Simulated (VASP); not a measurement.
Input:

```yaml
crystal:
  lattice:
    - [0.00000, 2.00870, 2.00870]
    - [2.00870, 0.00000, 2.00870]
    - [2.00870, 2.00870, 0.00000]
  atoms:
    - { symbol: V, position: [0.00000, 0.00000, 0.00000] }
    - { symbol: N, position: [0.50000, 0.50000, 0.50000] }
```

Level of theory: rev-vdW-DF2, VASP's PBE PAW potentials (set 64) (plane waves; VASP). Numerical set-up: 520 eV cut-off, 15×15×15 Γ-centred mesh, first-order Methfessel-Paxton smearing of 0.10 eV, potentials V_sv N.

Q: Give the stress tensor in GPa (positive for a compressed cell).

A: 
```
22.98   0.00   0.00
 0.00  22.98   0.00
 0.00   0.00  22.98
```
The pressure is its mean diagonal, 22.98 GPa.

The compound is VN in the rock salt structure, which distorts at low temperature. This cell is one point of a volume scan, at 0.94 of the reference volume. The run is not spin-polarised, so no magnetic state was tried. VASP warned that the highest band is occupied, so more bands are needed.
